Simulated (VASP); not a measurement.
Computed with HSE06 screened hybrid, VASP's PBE PAW potentials (set 64) (plane waves; VASP).

The input files of a VASP run:

### INCAR
```
SYSTEM = B31N32
PREC = Normal; ENCUT = 400; LREAL = Auto
LASPH = .True.; ISYM = 0; NELECT = 255.0
EDIFF = 1E-5; NELM = 50; NELMIN = 4
ALGO = Normal
ISMEAR = 0; SIGMA = 0.05
GGA = PE; LHFCALC = .True.; AEXX = 0.25
HFSCREEN = 0.2; PRECFOCK = Fast
ISPIN = 2; MAGMOM = 63*0.0159; NUPDOWN = 1
ISIF = 0
LWAVE = .False.; LCHARG = .False.; LORBIT = 10
```

### POSCAR
```
B31N32
7.2488850
  0.9999999760   0.0000000000   0.0000000000
  0.0000000000   0.9999999760   0.0000000000
  0.0000000000   0.0000000000   0.9999999760
B N
31 32
Cartesian
  0.5000199839   0.9994472525   0.9994180466
  0.7494527382   0.2500298359   0.9989394896
  0.7495452641   0.9990493505   0.2498943192
  0.9999892725   0.9994872052   0.9994398048
  0.2505514860   0.2499759073   0.9998883570
  0.4999915192   0.4994257500   0.9994550016
  0.7494837376   0.7489358290   0.9998972109
  0.2505089538   0.9998458981   0.2499098170
  0.5032203195   0.2526784984   0.2527989184
  0.7466850032   0.4962484135   0.2528305237
  0.5000054812   0.9994959274   0.4994167937
  0.7468521885   0.2526230479   0.4962189734
  0.7495281784   0.9999218500   0.7489418343
  0.9999984762   0.4994243818   0.9994326216
  0.2505718887   0.7489290434   0.9989999068
  0.0004333763   0.2499532010   0.2499077859
  0.2533138196   0.5025745200   0.2528528497
  0.4968610184   0.7462073556   0.2528104252
  0.0000247567   0.9994666065   0.4994003595
  0.2531206773   0.2525913674   0.5026434481
  0.7468126671   0.7463612550   0.5026283713
  0.2504989502   0.9990787243   0.7489631384
  0.4967945502   0.2527719973   0.7460377775
  0.7466719985   0.5026494626   0.7460229397
  0.9996272828   0.7489521574   0.2499705193
  0.9999862750   0.4994383103   0.4994324115
  0.2532157635   0.7462917172   0.4962909557
  0.9996035718   0.2499915610   0.7489387090
  0.2533096537   0.4962801976   0.7460841621
  0.5032112652   0.7461937737   0.7460639680
  0.0004016115   0.7489733378   0.7489320060
  0.6253279015   0.1225960177   0.1225053503
  0.8768277438   0.3741362518   0.1225345240
  0.8769265268   0.1225422559   0.3740748524
  0.1251082728   0.1245745551   0.1245329973
  0.3754466655   0.3748412855   0.1248018656
  0.6245864825   0.6240255668   0.1248033475
  0.8749163560   0.8743322133   0.1245458131
  0.3753488871   0.1246945780   0.3748085933
  0.6363300510   0.3630979782   0.3633115105
  0.8747372017   0.6241051747   0.3748357735
  0.6246300056   0.1247392668   0.6240183674
  0.8747389417   0.3748466633   0.6240589751
  0.8748791847   0.1246160795   0.8743137264
  0.1231793025   0.6247599201   0.1225836899
  0.3746856974   0.8762859114   0.1225408389
  0.1252319945   0.3748174785   0.3748348609
  0.3637363298   0.6357625419   0.3633620841
  0.6246180772   0.8742465145   0.3748036288
  0.1230806112   0.1225686357   0.6247566489
  0.3636547782   0.3631758174   0.6355204491
  0.6362933687   0.6358369802   0.6355216177
  0.8769008533   0.8764065030   0.6247256545
  0.3746656023   0.1226196177   0.8763050121
  0.6245297665   0.3749202292   0.8740552624
  0.8768415254   0.6247774108   0.8763218231
  0.1231229100   0.8763289026   0.3741222666
  0.1252642599   0.6240854657   0.6240636153
  0.3753843465   0.8742465907   0.6240609545
  0.1231613070   0.3741309226   0.8763283643
  0.3754286945   0.6240434917   0.8741174156
  0.6253293737   0.8763040167   0.8763043073
  0.1251034721   0.8743505760   0.8743485124
```

**KPOINTS**
```
Automatic mesh
0
Gamma
1 1 1
0 0 0
```

POTCAR, in this order: B N (PBE.64 set). Program: vasp_gam. Read from the step before: WAVECAR.

The resulting files:

File OSZICAR:
```
       N       E                     dE             d eps       ncg     rms          rms(c)
DAV:   1    -0.618282045284E+03   -0.61828E+03   -0.76331E+00   648   0.826E+00    0.269E+00
DAV:   2    -0.618423667732E+03   -0.14162E+00   -0.15940E-01   720   0.106E+00    0.184E+00
DAV:   3    -0.618474931864E+03   -0.51264E-01   -0.46672E-02   756   0.683E-01    0.107E+00
DAV:   4    -0.618468878915E+03    0.60529E-02   -0.31998E-02   774   0.544E-01    0.604E-01
DAV:   5    -0.618467763643E+03    0.11153E-02   -0.81857E-03   765   0.260E-01    0.379E-01
DAV:   6    -0.618467173315E+03    0.59033E-03   -0.16270E-03   729   0.827E-02    0.231E-01
DAV:   7    -0.618467164418E+03    0.88972E-05   -0.26476E-03   729   0.108E-01    0.161E-01
DAV:   8    -0.618467469561E+03   -0.30514E-03   -0.38592E-03   747   0.136E-01    0.153E-01
DAV:   9    -0.618467867902E+03   -0.39834E-03   -0.49129E-03   729   0.158E-01    0.177E-01
DAV:  10    -0.618468208704E+03   -0.34080E-03   -0.60170E-03   747   0.189E-01    0.200E-01
DAV:  11    -0.618468409481E+03   -0.20078E-03   -0.63610E-03   765   0.214E-01    0.208E-01
DAV:  12    -0.618468459494E+03   -0.50013E-04   -0.57621E-03   801   0.219E-01    0.203E-01
DAV:  13    -0.618468374192E+03    0.85302E-04   -0.45534E-03   810   0.204E-01    0.187E-01
DAV:  14    -0.618468189906E+03    0.18429E-03   -0.32420E-03   810   0.183E-01    0.157E-01
DAV:  15    -0.618467980747E+03    0.20916E-03   -0.20053E-03   756   0.147E-01    0.126E-01
DAV:  16    -0.618467815988E+03    0.16476E-03   -0.91862E-04   765   0.103E-01    0.920E-02
DAV:  17    -0.618467724210E+03    0.91778E-04   -0.25303E-04   756   0.541E-02    0.656E-02
DAV:  18    -0.618467719421E+03    0.47896E-05   -0.21651E-04   648   0.202E-02    0.558E-02
DAV:  19    -0.618467789929E+03   -0.70508E-04   -0.59023E-04   684   0.396E-02    0.693E-02
DAV:  20    -0.618467895510E+03   -0.10558E-03   -0.11392E-03   729   0.729E-02    0.878E-02
DAV:  21    -0.618468000871E+03   -0.10536E-03   -0.16050E-03   747   0.976E-02    0.101E-01
DAV:  22    -0.618468084077E+03   -0.83206E-04   -0.18162E-03   774   0.111E-01    0.108E-01
DAV:  23    -0.618468127939E+03   -0.43862E-04   -0.17518E-03   792   0.115E-01    0.109E-01
DAV:  24    -0.618468126456E+03    0.14828E-05   -0.15451E-03   774   0.114E-01    0.103E-01
DAV:  25    -0.618468090151E+03    0.36306E-04   -0.12219E-03   765   0.104E-01    0.922E-02
DAV:  26    -0.618468037463E+03    0.52688E-04   -0.79467E-04   774   0.870E-02    0.774E-02
DAV:  27    -0.618467982928E+03    0.54535E-04   -0.40306E-04   765   0.659E-02    0.596E-02
DAV:  28    -0.618467942469E+03    0.40459E-04   -0.16071E-04   747   0.441E-02    0.420E-02
DAV:  29    -0.618467924629E+03    0.17839E-04   -0.51504E-05   603   0.217E-02    0.304E-02
DAV:  30    -0.618467931288E+03   -0.66586E-05   -0.86497E-05   486   0.106E-02
   1 F= -.61846793E+03 E0= -.61846793E+03  d E =-.766352E-12  mag=     1.0000
```

**OUTCAR**
```
------------------------ aborting loop because EDIFF is reached ----------------------------------------
  volume of cell :      380.90
      direct lattice vectors                 reciprocal lattice vectors
     7.248884826  0.000000000  0.000000000     0.137952254  0.000000000  0.000000000
     0.000000000  7.248884826  0.000000000     0.000000000  0.137952254  0.000000000
     0.000000000  0.000000000  7.248884826     0.000000000  0.000000000  0.137952254
  FREE ENERGIE OF THE ION-ELECTRON SYSTEM (eV)
  ---------------------------------------------------
  free  energy   TOTEN  =      -618.4679312878 eV

  energy  without entropy=     -618.4679312878  energy(sigma->0) =     -618.46793129

  exchange ACFDT corr.  =         0.00000000  see jH, gK, PRB 81, 115126

 total charge

# of ion       s       p       d       tot
------------------------------------------
    1        0.689   1.390   0.000   2.079
    2        0.678   1.352   0.000   2.030
    3        0.678   1.352   0.000   2.030
    4        0.677   1.350   0.000   2.027
    5        0.678   1.352   0.000   2.030
    6        0.679   1.358   0.000   2.037
    7        0.678   1.352   0.000   2.030
    8        0.678   1.352   0.000   2.031
    9        0.683   1.363   0.000   2.046
   10        0.683   1.363   0.000   2.046
   11        0.679   1.358   0.000   2.037
   12        0.682   1.365   0.000   2.047
   13        0.678   1.352   0.000   2.030
   14        0.688   1.390   0.000   2.078
   15        0.678   1.352   0.000   2.030
   16        0.678   1.352   0.000   2.030
   17        0.683   1.364   0.000   2.046
   18        0.683   1.364   0.000   2.047
   19        0.688   1.393   0.000   2.081
   20        0.682   1.365   0.000   2.048
   21        0.682   1.365   0.000   2.048
   22        0.678   1.352   0.000   2.030
   23        0.683   1.363   0.000   2.046
   24        0.683   1.363   0.000   2.046
   25        0.678   1.352   0.000   2.031
   26        0.679   1.358   0.000   2.037
   27        0.683   1.365   0.000   2.048
   28        0.678   1.352   0.000   2.031
   29        0.683   1.364   0.000   2.047
   30        0.683   1.364   0.000   2.047
   31        0.678   1.352   0.000   2.030
   32        1.232   2.718   0.000   3.950
   33        1.232   2.718   0.000   3.950
   34        1.231   2.723   0.000   3.954
   35        1.230   2.725   0.000   3.955
   36        1.228   2.720   0.000   3.948
   37        1.228   2.720   0.000   3.947
   38        1.230   2.725   0.000   3.955
   39        1.228   2.719   0.000   3.947
   40        1.240   2.731   0.000   3.971
   41        1.228   2.719   0.000   3.947
   42        1.228   2.719   0.000   3.947
   43        1.228   2.719   0.000   3.947
   44        1.230   2.725   0.000   3.955
   45        1.232   2.717   0.000   3.949
   46        1.232   2.717   0.000   3.950
   47        1.228   2.719   0.000   3.947
   48        1.243   2.722   0.000   3.964
   49        1.228   2.719   0.000   3.947
   50        1.231   2.723   0.000   3.954
   51        1.241   2.727   0.000   3.968
   52        1.241   2.727   0.000   3.968
   53        1.231   2.723   0.000   3.954
   54        1.232   2.717   0.000   3.950
   55        1.228   2.720   0.000   3.948
   56        1.232   2.717   0.000   3.950
   57        1.231   2.722   0.000   3.954
   58        1.228   2.719   0.000   3.947
   59        1.228   2.719   0.000   3.947
   60        1.232   2.718   0.000   3.950
   61        1.228   2.720   0.000   3.948
   62        1.232   2.718   0.000   3.950
   63        1.230   2.725   0.000   3.955
--------------------------------------------------
tot         60.513 129.260   0.000 189.774

 magnetization (x)

# of ion       s       p       d       tot
------------------------------------------
    1       -0.001   0.003   0.000   0.002
    2       -0.000  -0.001   0.000  -0.001
    3       -0.000  -0.001   0.000  -0.001
    4       -0.000  -0.000   0.000  -0.000
    5       -0.000  -0.001   0.000  -0.001
    6       -0.000  -0.001   0.000  -0.001
    7       -0.000  -0.001   0.000  -0.001
    8       -0.000  -0.001   0.000  -0.001
    9       -0.001  -0.003   0.000  -0.004
   10       -0.001  -0.003   0.000  -0.004
   11       -0.000  -0.001   0.000  -0.001
   12       -0.001  -0.004   0.000  -0.005
   13       -0.000  -0.001   0.000  -0.001
   14       -0.001   0.003   0.000   0.002
   15       -0.000  -0.001   0.000  -0.002
   16       -0.000  -0.001   0.000  -0.001
   17       -0.002  -0.004   0.000  -0.006
   18       -0.002  -0.004   0.000  -0.006
   19       -0.000   0.002   0.000   0.002
   20       -0.001  -0.005   0.000  -0.006
   21       -0.001  -0.005   0.000  -0.006
   22       -0.000  -0.001   0.000  -0.001
...
```
(Selected blocks of OUTCAR.)

The cell is charged, with a uniform compensating background. The supercell is sampled at Γ alone, which is coarse: total energies, pressure and levels can be off, energies of defects by several tenths of an eV.

The cell is a supercell with a defect, built from BN (zinc blende): vac_B, charge -2. The cell's shape comes from a PBE relaxation.
